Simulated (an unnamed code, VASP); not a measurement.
# WO2: VASP beside the unnamed code

Aim: how closely do two programs agree when they are given the same cell, functional and k mesh? Of the first pair: The structure shown is the start of the unnamed-code relaxation below; VASP solves that cell, so the two are compared at the walk's first step.

Calculated with the unnamed code; plane waves, with VASP 6.6.1 beside it; LDA.

**1. Starting point**

The cell holds 3 atoms: 1 W and 2 O. Cell: a = 2.820 Å, b = 2.820 Å, c = 28.308 Å, α = 90.0°, β = 90.0°, γ = 120.0°. Vacuum lies along c. The height across the vacuum is the one that the program set for its solve, not the one typed.

**2. The unnamed code: relaxation, LDA**

The unnamed code runs on its PAW soft_1 files.

The two programs are compared at the cell with which this relaxation starts, whose forces are those of its first step.

File input.yaml:

```yaml
crystal:
  lattice:
    - [2.82, 0.0, 0.0]
    - [-1.41, 2.44219, 0.0]
    - [0.0, 0.0, 20.0]
  atoms:
    - { symbol: W, position: [0.0, 0.0, 0.5] }
    - { symbol: O, position: [0.333333, 0.666667, 0.55635] }
    - { symbol: O, position: [0.666667, 0.333333, 0.44365] }
  periodic: [true, true, false]
kpoints:
  mp_grid: { grid: [9, 9, 1] }
hamiltonian:
  xc: lda
  pseudopotentials: { kind: paw, paw: { folder: soft_1 }, xc_functional: pbe }
scf:
  occupations: { method: gaussian, width: 0.1 }
output:
  forces: true
  stress: true
  eigenvalues: true
relax:
  adjacent_minimum: "off"
  f_tol: 0.05
  max_steps: 80
  cell: { stress_2d_tol: 0.02 }
```

Launch:

```sh
dft run input.yaml --threads 4 --pin off --max-ram 16384MiB --backend cpu --events-out ev --progress --plain --runs-dir out
```

Numbers of over 12 decimals in the logs are rounded to 6 here.

What it wrote:

```text
Warning: crystal.periodic: the lattice vector that does not repeat stood 0.000° off the slab's normal, 20.000 Å along it as the deck builds it. The run solves the slab on a vector along the normal, 28.308 Å long, with every atom where it was (on the deck's vector they left 17.75 Å outside them, and the widest stretch free of ions among them is 1.13 Å). A fractional position that the run reports is one of the run's ce [...]
Warning: the atoms were moved onto the symmetric positions of the space group found under crystal.symmetry.tolerance 1.0e-5 (fractional; no operation is sought that the atoms, as they stand in a round, miss by more than twice it, and no atom is moved by as much as it), and the run uses the moved positions. Before a round's move an operation carried an atom to 2.82e-6 Å from where it should land, the largest such dist [...]
The last accepted step is kept in <dir> (removed where the run ends without a failure and the disk answers)
[...]
SCF 4 converged in 5 iterations: F = -11240.948334 eV  dr2 = 2.17e-10
relax step   4: F+E_penalty+E_count = -11240.94833387 eV  Δ(F+E_penalty+E_count) = -2.464e-5 eV  max|allowed force component| = 1.837e-4 eV/Å  Δτ_max = 0.0008 Å  P = +0.001 N/m  Ω = 200.519 Å³  energy of the carried Pulay correction = -3.489e-3 eV  fix = [c, alpha, beta]  reactions: c +0.000 N/m  (5 SCF iters, dr2 threshold 3.68e-9 eV, accepted)
[...]
relax step   5: F+E_penalty+E_count = -11240.95245671 eV  Δ(F+E_penalty+E_count) = -4.123e-3 eV  max|allowed force component| = 1.183e-3 eV/Å  Δτ_max = 0.0000 Å  P = +0.127 N/m  Ω = 200.519 Å³  fix = [c, alpha, beta]  reactions: c +0.000 N/m  stress off target by 1.27e-1 N/m on what of the cell is left free  SCF on the basis re-selected at this cell (its energy is not comparable with the rows above)  (7 SCF iters)
[...]
relax step   6: F+E_penalty+E_count = -11240.95233975 eV  Δ(F+E_penalty+E_count) = +1.170e-4 eV  max|allowed force component| = 3.091e-4 eV/Å  Δτ_max = 0.0010 Å  P = +0.011 N/m  Ω = 200.751 Å³  energy of the carried Pulay correction = -1.508e-4 eV  fix = [c, alpha, beta]  reactions: c +0.000 N/m  (4 SCF iters, dr2 threshold 2.71e-8 eV, accepted)
[...]
relax step   7: F+E_penalty+E_count = -11240.95249727 eV  Δ(F+E_penalty+E_count) = -1.575e-4 eV  max|allowed force component| = 3.491e-4 eV/Å  Δτ_max = 0.0000 Å  P = +0.013 N/m  Ω = 200.751 Å³  fix = [c, alpha, beta]  reactions: c +0.000 N/m  stress off target by 1.27e-2 N/m on what of the cell is left free  SCF on the basis re-selected at this cell (its energy is not comparable with the rows above)  (6 SCF iters)
basis re-selected at this cell: Δ(F+E_penalty+E_count) = -1.575e-4 eV, ΔP = +0.002 N/m vs the last step (what re-selecting the basis moved, of the pressure what is left beyond the Pulay correction that the steps carried, after the strain that the cell walked since its last selection, with what the two solves' SCF thresholds leave and, on support functions, any second-order correction that the steps lacked; it is no m [...]
SCF converged after 6 iterations
Free energy (F): -11240.952497 eV
Harris-Foulkes:  -11240.952497 eV  (|F-HF|=9.09e-12)
Internal energy: -11240.940807 eV  (E = F + TS)
E sigma→0 (E₀):  -11240.946652 eV
Entropy (-TS):   -0.011691 eV (-3.897 meV/atom)
Fermi energy:    -6.208908 eV
--- Per-component energies (eV) ---
  E_band       = -703.532811
  E_kinetic    = 757.770081
  E_local      = -53142.517830  (includes V_loc(G=0)·N_el)
  E_nonlocal   = 89.258102
  E_hartree    = 26129.082923
  E_xc         = -405.671926
  E_vxc        = -411.209444  (∫ρ·V_xc dr)
  E_paw        = -8627.250899  (= ΣΔE_a)
  E_vpaw       = -255.001358  (= ΣTr[D̂ρ^β])
  E_aug_tail   = 0.001760  (compensation charges beyond the density's cutoff)
  E_ewald      = 23957.909888
  E_core_change = 0.477092  (= ΣΔE_core)
  E_smearing   = -0.011691  (= −TS)
  E_closure    = 0.000000  (closes the sum)
  Σ components = -11240.952497   (vs F -11240.952497, Δ=0.00e0)
--- Forces (eV/Å), atoms counted from 1 ---
  atom   1  W      0.00000000     0.00000000     0.00000000
  atom   2  O      0.00000000     0.00000000     0.00034912
  atom   3  O      0.00000000    -0.00000000    -0.00034912
  max |Σ_I F_I| component: 1.63e-19 eV/Å
--- 2D stress c σ (N/m, compression-positive) ---
        0.012667       0.000000      -0.000000
        0.000000       0.012667      -0.000000
       -0.000000      -0.000000       0.000000
  P = ½ c Tr σ = 0.0127 N/m
--- Band table (eV; the first three rows and the last of 12) ---
  k-point 0: bands = ["-81.7176", "-45.9860", "-45.6099", "-45.6099", "-27.2391", "-25.2650", "-14.5959", "-13.3212", "-13.3212", "-10.6430", "-9.7481", "-9.7481", "-6.6731", "-6.6731", "-5.4308", "-2.4973", "-1.5151"]
  k-point 1: bands = ["-81.7087", "-45.9594", "-45.7419", "-45.6373", "-27.0079", "-25.3812", "-14.3044", "-13.5368", "-13.1477", "-10.6164", "-10.2833", "-10.0766", "-6.7393", "-6.2446", "-5.3620", "-2.1045", "-1.6988"]
  k-point 2: bands = ["-81.6861", "-46.0663", "-45.8894", "-45.7061", "-26.4690", "-25.6232", "-14.0349", "-13.2751", "-12.8187", "-12.1776", "-10.5315", "-9.9559", "-7.1007", "-5.3813", "-5.0188", "-2.2318", "-1.1278"]
  k-point 11: bands = ["-81.6315", "-46.3425", "-46.3425", "-45.7227", "-25.6656", "-25.6656", "-13.5728", "-13.5728", "-13.0282", "-11.6597", "-11.6597", "-10.8367", "-5.3222", "-5.1674", "-5.1674", "-0.4575", "-0.4575"]
--- Relaxed structure (5 steps of the walk, 5 accepted, 2 SCFs on fresh bases) ---
  F+E_penalty+E_count = -11240.95249727 eV   max|allowed force component| = 3.491e-4 eV/Å   (the final SCF, on the basis selected at the relaxed cell)
  cell:  # Å, volume = 200.7507 Å³
    - [2.861598, 0.0, 0]
    - [-1.430799, 2.478216, 0]
    - [0, 0, 28.308]
  atoms:
    - { symbol: W, position: [0, 0, 0.353257] }
    - { symbol: O, position: [0.333333, 0.666667, 0.394810] }
    - { symbol: O, position: [0.666667, 0.333333, 0.311705] }
```

Elapsed: 2.3 s, on 4 threads of AMD EPYC 9R45 (Zen 5), shared host; peak memory 0.5 GiB.

In the SCF lines HF is the Harris–Foulkes energy and dr2 the Hartree energy of the density residual, in eV; the loop may stop once dr2 is under the threshold and the program's other checks hold. Hψ counts applications of the Hamiltonian.

**3. VASP: single point, LDA, start cell, pair 1**

The same cell, functional (in two slightly different forms), mesh and smearing now go to VASP, with its own data sets.

Lines of VASP's logs that name or quote its potential files are left out.

File INCAR:

```
SYSTEM = WO2
PREC = Accurate
ENCUT = 520
EDIFF = 1E-06
NELM = 120
ISMEAR = 0
SIGMA = 0.1
LREAL = .FALSE.
ALGO = Normal
GGA = CA
NBANDS = 15
LASPH = .TRUE.
LORBIT = 11
LWAVE = .FALSE.
LCHARG = .FALSE.
ISIF = 2
LDIPOL = .TRUE.
IDIPOL = 3
DIPOL = 0.5 0.5 0.353
LVHAR = .TRUE.
GGA_COMPAT = .FALSE.
NELMDL = -8
KPAR = 2
```

File POSCAR:

```
WO2
1.0
    2.8199990000      0.0000000000      0.0000000000
   -1.4100000000      2.4421910000      0.0000000000
    0.0000000000      0.0000000000     28.3080000000
W O
1 2
Direct
    0.0000000000      0.0000000000      0.3532570298
    0.3333333833      0.6666665302      0.3930690971
    0.6666669713      0.3333334698      0.3134449626
```

File KPOINTS:

```
Automatic mesh
0
Gamma
9 9 1
0 0 0
```

Potentials, in the order of the species: W and O (LDA family, release 64).

Launch:

```sh
mpirun -np 2 vasp_std
```

What it wrote:

```text
[banner, memory and clock lines left out]
running    2 mpi-ranks, on    1 nodes
 distrk:  each k-point on    1 cores,    2 groups
 distr:  one band on    1 cores,    1 groups

 POSCAR found type information on POSCAR W O
 POSCAR found :  2 types and       3 ions
 LDA part: xc-table for (Slater(with rela. corr.)+CA(PZ))
 , standard interpolation
 POSCAR, INCAR and KPOINTS ok, starting setup
 FFT: planning ... GRIDC
 FFT: planning ... GRID_SOFT
 FFT: planning ... GRID
 WAVECAR not read
 entering main loop
       N       E                     dE             d eps       ncg     rms          rms(c)
DAV:   1     0.168671671264E+03    0.16867E+03   -0.68244E+03   376   0.892E+02
DAV:   2    -0.139555618768E+02   -0.18263E+03   -0.17008E+03   642   0.212E+02
DAV:   3    -0.344394880489E+02   -0.20484E+02   -0.20262E+02   500   0.925E+01
DAV:   4    -0.347659661322E+02   -0.32648E+00   -0.32514E+00   486   0.133E+01
DAV:   5    -0.347701309466E+02   -0.41648E-02   -0.41617E-02   465   0.138E+00
DAV:   6    -0.347702131504E+02   -0.82204E-04   -0.82168E-04   493   0.183E-01
DAV:   7    -0.347702155223E+02   -0.23719E-05   -0.23716E-05   486   0.267E-02
DAV:   8    -0.347702156058E+02   -0.83534E-07   -0.83286E-07   443   0.444E-03    0.455E+01
DAV:   9    -0.305906595054E+02    0.41796E+01   -0.16831E+01   451   0.370E+01    0.158E+01
DAV:  10    -0.303871531241E+02    0.20351E+00   -0.28441E+00   416   0.171E+01    0.144E+01
DAV:  11    -0.301955007321E+02    0.19165E+00   -0.43848E-01   500   0.697E+00    0.415E+00
DAV:  12    -0.301878613670E+02    0.76394E-02   -0.40573E-02   507   0.198E+00    0.104E+00
DAV:  13    -0.301878845995E+02   -0.23233E-04   -0.91964E-04   500   0.253E-01    0.658E-01
DAV:  14    -0.301879258576E+02   -0.41258E-04   -0.39171E-04   416   0.149E-01    0.287E-01
DAV:  15    -0.301879739968E+02   -0.48139E-04   -0.98997E-06   479   0.262E-02    0.104E-01
DAV:  16    -0.301880525983E+02   -0.78602E-04   -0.92005E-06   451   0.244E-02    0.448E-03
DAV:  17    -0.301881321294E+02   -0.79531E-04   -0.51625E-06   458   0.108E-02    0.399E-02
DAV:  18    -0.301881908194E+02   -0.58690E-04   -0.82916E-06   451   0.155E-02    0.224E-02
DAV:  19    -0.301882096535E+02   -0.18834E-04   -0.22923E-06   425   0.645E-03    0.811E-03
DAV:  20    -0.301882235845E+02   -0.13931E-04   -0.34153E-07   406   0.273E-03    0.177E-03
DAV:  21    -0.301882317101E+02   -0.81256E-05   -0.21940E-07   376   0.172E-03    0.316E-03
DAV:  22    -0.301882371334E+02   -0.54233E-05   -0.18736E-07   384   0.146E-03    0.275E-03
DAV:  23    -0.301882390746E+02   -0.19413E-05   -0.60096E-08   411   0.105E-03    0.915E-05
DAV:  24    -0.301882397766E+02   -0.70195E-06   -0.13368E-08   411   0.471E-04
   1 F= -.30188240E+02 E0= -.30184487E+02  d E =-.750497E-02
```

Parts of OUTCAR (step 3):

```text
ion  position               nearest neighbor table
   1  0.000  0.000  0.353-   3 1.98   2 1.98   3 1.98   2 1.98   3 1.98   2 1.98
   2  0.333  0.667  0.393-   1 1.98   1 1.98   1 1.98
   3  0.667  0.333  0.313-   1 1.98   1 1.98   1 1.98

  LATTYP: Found a hexagonal cell.
 ALAT       =     2.8199990000
 C/A-ratio  =    10.0383014320

 Subroutine GETGRP returns: Found 12 space group operations
 (whereof  6 operations were pure point group operations)

The static configuration has the point symmetry C_3v.
 The point group associated with its full space group is D_3d.

 Found     12 irreducible k-points:

   k-points           NKPTS =     12   k-points in BZ     NKDIM =     12   number of bands    NBANDS=     15

   dimension x,y,z NGX =    24 NGY =   24 NGZ =  216
   dimension x,y,z NGXF=    48 NGYF=   48 NGZF=  432

   ENCUT  =  520.0 eV  38.22 Ry    6.18 a.u.   5.24  5.24 52.63*2*pi/ulx,y,z

   NELECT =      18.0000    total number of electrons

 k-points in reciprocal lattice and weights: Automatic mesh
   0.00000000  0.00000000  0.00000000       0.012
   0.11111111  0.00000000  0.00000000       0.074
   0.22222222  0.00000000  0.00000000       0.074
   0.33333333  0.00000000  0.00000000       0.074
   0.44444444  0.00000000  0.00000000       0.074
   0.11111111  0.11111111  0.00000000       0.074
   0.22222222  0.11111111  0.00000000       0.148
   0.33333333  0.11111111  0.00000000       0.148
   0.44444444  0.11111111  0.00000000       0.074
   0.22222222  0.22222222  0.00000000       0.074
   0.33333333  0.22222222  0.00000000       0.148
   0.33333333  0.33333333  0.00000000       0.025

 dipolmoment           0.000000      0.000000      0.000003 electrons x Angstroem

 average (electrostatic) potential at core
       1 -51.4630       2 -81.9796       3 -81.9796

 E-fermi :  -4.0015

 k-point     1 :       0.0000    0.0000    0.0000
  band No.  band energies     occupation
    ...
      6      -8.7826      2.00000
      7      -7.8215      2.00000
      8      -7.8215      2.00000
      9      -4.5879      2.00000
     10      -4.5879      2.00000
     11      -2.9426      0.00000
     12       0.0177      0.00000
     13       1.1814      0.00000
     14       1.1814      0.00000
     15       1.6152      0.00000

 k-point     2 :       0.1111    0.0000    0.0000
  band No.  band energies     occupation
    ...
      6      -8.7476      2.00000
      7      -8.3845      2.00000
      8      -8.1873      2.00000
      9      -4.6127      2.00000
     10      -4.1079      1.86753
     11      -2.8964      0.00000
     12       0.4359      0.00000
     13       0.8264      0.00000
     14       1.2715      0.00000
     15       2.0714      0.00000

 k-point     3 :       0.2222    0.0000    0.0000
  band No.  band energies     occupation
    ...
      5     -11.2658      2.00000
      6     -10.3985      2.00000
      7      -8.6869      2.00000
      8      -7.9841      2.00000
      9      -4.9054      2.00000
     10      -3.1707      0.00000
     11      -2.6132      0.00000
     12       0.2875      0.00000
     13       1.5646      0.00000
     14       2.1302      0.00000
    ...

  Total        5.2006109      5.2006118      4.6644262     -0.0000011      0.0000000     -0.0000000
  in kB       42.7392772     42.7392852     38.3328438     -0.0000088      0.0000000     -0.0000000
  external PRESSURE =      41.2704687 kB  Pullay stress =       0.0000000 kB

  energy-cutoff  :      520.00
  volume of cell :      194.96
      direct lattice vectors                 reciprocal lattice vectors
     2.819999000  0.000000000  0.000000000     0.354610055  0.204734264  0.000000000
    -1.410000000  2.442191000  0.000000000     0.000000000  0.409468383  0.000000000
     0.000000000  0.000000000 28.308000000     0.000000000  0.000000000  0.035325703

 POSITION                                       TOTAL-FORCE (eV/Angst)
 -----------------------------------------------------------------------------------
      0.00000      0.00000     10.00000         0.000000      0.000000      0.000000
     -0.00000      1.62813     11.12700        -0.000000      0.000000      2.094585
      1.41000      0.81406      8.87300         0.000000      0.000000     -2.094585
 -----------------------------------------------------------------------------------
    total drift:                               -0.001192     -0.000000     -0.000016

  FREE ENERGIE OF THE ION-ELECTRON SYSTEM (eV)
  ---------------------------------------------------
  free  energy   TOTEN  =       -30.1882397766 eV

  energy  without entropy=      -30.1807348041  energy(sigma->0) =      -30.18448729

 vacuum level on the upper side and lower side of the slab         1.954         1.954

 total charge
# of ion       s       p       d       tot
------------------------------------------
    1        0.652   0.979   4.530   6.161
    2        1.569   3.482   0.000   5.052
    3        1.569   3.482   0.000   5.052
--------------------------------------------------
tot          3.791   7.944   4.530  16.265

[... 3 further parts left out ...]
```

This run has no spin polarisation, so a moment on W, if there is one, isn't seen. The data set W keeps the semicore shell frozen, which is cheaper and a little less accurate.

**4. Comparison**

Known differences besides the potentials themselves: the two LDA forms differ slightly; the unnamed code cuts the interaction across the vacuum, VASP repeats the sheet with a dipole correction (LDIPOL); the data sets hold 26 valence electrons in the unnamed code (on its PAW soft_1 files) and 18 in VASP; VASP's log shows a relativistic correction to its local exchange, the unnamed code's none; the unnamed code takes its cutoff from its data sets, VASP runs at 520 eV. Total energies have different zeros and are not compared.

Forces (eV/Å; atoms numbered as in POSCAR):

```csv
atom,"unnamed code x, y, z","VASP x, y, z"
W1,"0.000, 0.000, 0.000","0.000, 0.000, 0.000"
O2,"0.000, 0.000, 1.831","0.000, 0.000, 2.095"
O3,"0.000, 0.000, -1.831","0.000, 0.000, -2.095"
```

The forces differ by 124 meV/Å r.m.s., which is 12.6 % of the r.m.s. force of 0.987 eV/Å (both taken over all components). Where the cell holds vacuum, a pressure given here is an average over it and none of the material.

**5. The unnamed code: relaxation, LDA**

This run makes the geometry at which the two programs are then compared.

The structure compared here is the end of the unnamed-code relaxation.

This is the run of step 2 again, met here at its other cell.

**6. VASP: single point, LDA, relaxed cell, pair 2**

The same cell, functional (in two slightly different forms), mesh and smearing now go to VASP, with its own data sets.

INCAR is that of step 3.

File POSCAR:

```
WO2
1.0
    2.8615977643      0.0000000000      0.0000000000
   -1.4307988822      2.4782163593      0.0000000000
    0.0000000000      0.0000000000     28.3080000000
W O
1 2
Direct
    0.0000000000      0.0000000000      0.3532570298
    0.3333333333      0.6666666667      0.3948095188
    0.6666666667      0.3333333333      0.3117045408
```

KPOINTS is that of step 3.

Launch:

```sh
mpirun -np 2 vasp_std
```

What it wrote:

```text
[... set-up lines as in an earlier step ...]
 entering main loop
       N       E                     dE             d eps       ncg     rms          rms(c)
DAV:   1     0.169536729339E+03    0.16954E+03   -0.66880E+03   368   0.885E+02
DAV:   2    -0.127029034287E+02   -0.18224E+03   -0.16988E+03   628   0.205E+02
DAV:   3    -0.346931174267E+02   -0.21990E+02   -0.21409E+02   493   0.946E+01
DAV:   4    -0.350575120253E+02   -0.36439E+00   -0.36268E+00   500   0.144E+01
[...]
DAV:  22    -0.303767927327E+02   -0.12261E-05   -0.28745E-08   411   0.831E-04    0.120E-03
DAV:  23    -0.303767939078E+02   -0.11751E-05   -0.37415E-08   376   0.725E-04    0.111E-03
DAV:  24    -0.303767943736E+02   -0.46581E-06   -0.13072E-08   397   0.469E-04
   1 F= -.30376794E+02 E0= -.30371209E+02  d E =-.111709E-01
```

Parts of OUTCAR (step 6):

```text
  Total        0.3698618      0.3698618      0.3214810     -0.0000000     -0.0000000      0.0000000
  in kB        2.9518416      2.9518416      2.5657182     -0.0000000     -0.0000000      0.0000000
  external PRESSURE =       2.8231338 kB  Pullay stress =       0.0000000 kB

 POSITION                                       TOTAL-FORCE (eV/Angst)
 -----------------------------------------------------------------------------------
      0.00000      0.00000     10.00000         0.000000     -0.000000      0.000000
     -0.00000      1.65214     11.17627        -0.000000     -0.000000      0.160407
      1.43080      0.82607      8.82373         0.000000      0.000000     -0.160407
 -----------------------------------------------------------------------------------
    total drift:                               -0.000000     -0.000000     -0.000058

  FREE ENERGIE OF THE ION-ELECTRON SYSTEM (eV)
  ---------------------------------------------------
  free  energy   TOTEN  =       -30.3767943736 eV

  energy  without entropy=      -30.3656234639  energy(sigma->0) =      -30.37120892

[... 1 part as in an earlier step ...]

[... 2 further parts left out ...]
[key lines of the parts left out:]
E-fermi :  -4.3726
```

The run ends at a pressure of 0.28 GPa, with forces up to 0.16 eV/Å.

**7. Differences**

What differs besides the data sets and the points named for the pairs above, as far as they apply: the data sets hold 26 valence electrons in the unnamed code (on its PAW soft_1 files) and 18 in VASP. Total energies have different zeros and are not compared.

Forces (eV/Å; atoms numbered as in POSCAR):

```csv
atom,"unnamed code x, y, z","VASP x, y, z"
W1,"0.000, 0.000, 0.000","0.000, 0.000, 0.000"
O2,"0.000, 0.000, 0.000","0.000, 0.000, 0.160"
O3,"0.000, 0.000, 0.000","0.000, 0.000, -0.160"
```

The forces differ by 75 meV/Å r.m.s., where the r.m.s. force is 0.000 eV/Å in the unnamed code and 0.076 eV/Å in VASP: the atoms lie near their places of rest in the unnamed code, so a percentage would say little (all taken over all components). Where the cell holds vacuum, a pressure given here is an average over it and none of the material.

(Part 1 of 2 ends here.)

[Lines on the potential files, build, host, timing and source positions are cut from VASP's logs without a mark.]

[Logs are printed without paths, hosts, clocks, repeated set-up lines and the standing remarks that a program may print on its own settings, such as how far it seeks lower states.]

[Hosts, paths, dates, database ids (printed as entryN), source tags and the programs' standing remarks are cut or masked in the printed files.]

[VASP runs that did not converge can be left out without a line of their own.]
